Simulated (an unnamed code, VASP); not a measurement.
## One calculation of MnH2Se2, two programs

```
Mn Se H
1.0
     2.02744    3.51163    0.00000
    -2.02744    3.51163    0.00000
     0.00000    0.00000    5.58951
Mn Se H
1 2 2
Direct
  0.00000 0.00000 0.00000
  0.33330 0.33340 0.22600
  0.66670 0.66660 0.77400
  0.33330 0.33340 0.44600
  0.66670 0.66660 0.55400
```

The cell was built by a generator and needn't be a form met in nature.

Alike in both runs: task single point; functional HSE06; k mesh 3 × 3 × 2; no spin polarisation.

|  | VASP | unnamed code |
| --- | --- | --- |
| version | VASP 6.6.1 | unnamed code |
| potentials or method | VASP PAW PBE potentials, release 64 (Mn_pv, Se, H) | PAW plane waves |
| plane-wave cutoff (eV) | 520 | 420 |
| occupations | fermi-dirac, width 0.1 eV | fermi-dirac |
| valence electrons in the cell | 27 | 49 |

|  | VASP | unnamed code | unnamed code less VASP |
| --- | --- | --- | --- |
| pressure (GPa) | 8.2 | 8.5 | +0.31 |
| largest component of the traceless stress (GPa) | 33.60 | 33.65 | +0.041 |
| rms of the force components (eV/Å) | 5.035 | 5.125 | +0.0904 |

Atom by atom the forces differ by 0.100 eV/Å (rms over components). The two sets of potentials don't hold the same shells in valence. The unnamed code warned: «filled_band_counts_differ_across_k_points».

Caveats: the k mesh is coarse (spacing up to 0.60 Å⁻¹), so the values aren't converged, least of all with exact exchange; the PAW data sets were made with another functional, which shifts forces and pressure a little (VASP); the run has no spin polarisation. Spin polarisation is off, so any magnetic state and its effect on volume and gap are missing.
